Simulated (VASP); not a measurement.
VASP runs on NbIr (space group P4/mmm) share one base input (LDA (Ceperley-Alder, Perdew-Zunger), plane waves, VASP's LDA PAW potentials (set 64)) and change the settings named in each case.

INCAR:
```
# general
SYSTEM  = NbIr
PREC    = Accurate
ENCUT   = 300
LREAL   = .FALSE.
LASPH   = .TRUE.

# electronic loop
EDIFF   = 1E-6
NELM    = 100
ALGO    = Normal
LMAXMIX = 6

# smearing
ISMEAR  = -1
SIGMA   = 0.1

# ions
ISIF    = 2

# output
LWAVE   = .FALSE.
LCHARG  = .FALSE.
```

### KPOINTS
```
Regular mesh
0
G
 9 9 7
0 0 0
```

File POSCAR:
```
NbIr
1
    2.8782300000     0.0000000000     0.0000000000
    0.0000000000     2.8782300000     0.0000000000
    0.0000000000     0.0000000000     3.8741500000
Nb Ir
1 1
Direct
  0.5000000000   0.5000000000   0.5000000000
  0.0000000000   0.0000000000   0.0000000000
```

POTCAR, in this order: Nb_sv Ir (LDA.64 set). Program: vasp_std.

```tsv
change	E(σ→0) (eV/atom)	pressure (GPa)	−TS (eV)
base run	-11.3032	-12.94	-0.0607
GGA = PS, POTCAR Nb_sv Ir (PBE.64 set)	-10.9117	-8.88	-0.0610
GGA_COMPAT = .FALSE., LNONCOLLINEAR = .TRUE., LSORBIT = .TRUE., MAGMOM = 0.0 0.0 0.0 0.0 0.0 0.0, program vasp_ncl	-11.5359	-12.61	-0.0649
KPOINTS 4×4×3 Γ-centred mesh	-11.3323	-13.46	-0.0442
```
 Energies of different potentials or functionals have different zeros.  Unless said otherwise, spin-orbit coupling is left out, though it shifts the bands of the heavy elements here. At 300 eV the pressure can carry a Pulay error.

Left out are runs that ran out of time, are held back, or changed the cell or the kind of run, fixed moments of cells without a moment, rows past the twelfth, gaps on odd meshes, pressures of charged cells and columns that move by less than the noise.

The structure comes from a computed database's NbIr entry (P4/mmm); how it stands against other phases isn't given here. The cell was not relaxed at this level.
